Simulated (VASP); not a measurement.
```xyz
6
Lattice="4.8475 0.0000 0.0000 0.0000 4.8475 0.0000 0.0000 0.0000 3.3998" Properties=species:S:1:pos:R:3 pbc="T T T"
Pb     0.0000     0.0000     0.0000
Pb     2.4238     2.4238     1.6999
O      1.4879     1.4879     0.0000
O      3.9116     0.9359     1.6999
O      0.9359     3.9116     1.6999
O      3.3596     3.3596     0.0000
```

Calculation: PBEsol GGA, VASP's PBE PAW potentials (set 64) (plane waves; VASP). Numerical set-up: 620 eV cut-off, 5×5×7 Γ-centred mesh, Gaussian smearing of 0.050 eV, potentials Pb_d O.

The starting cell is already compressed, with a pressure of about 10 GPa. Energy and stress use the plane-wave basis of the starting cell.

Task: The ions, cell shape and volume at an external pressure of 20.0 GPa are relaxed. Predict the relaxed structure.

Result: 
```xyz
6
Lattice="4.7295 0.0000 0.0000 0.0000 4.7295 0.0000 0.0000 0.0000 3.3943" Properties=species:S:1:pos:R:3 pbc="T T T"
Pb     0.0000     0.0000     0.0000
Pb     2.3647     2.3647     1.6972
O      1.4539     1.4539     0.0000
O      3.8186     0.9108     1.6972
O      0.9108     3.8186     1.6972
O      3.2756     3.2756     0.0000
```
Space group P4_2/mnm (136), at a tolerance of 0.03 Å.

Task: How do energy and volume change from the first to the last step?

Result: The energy (σ→0) changes by +60.3 meV/atom and the volume by -5.0 %, in 8 ionic steps.

The compound is PbO2 in the rutile structure. This run relaxes it under an external pressure of 20 GPa. Symmetry was kept, so distortions that lower it aren't found.
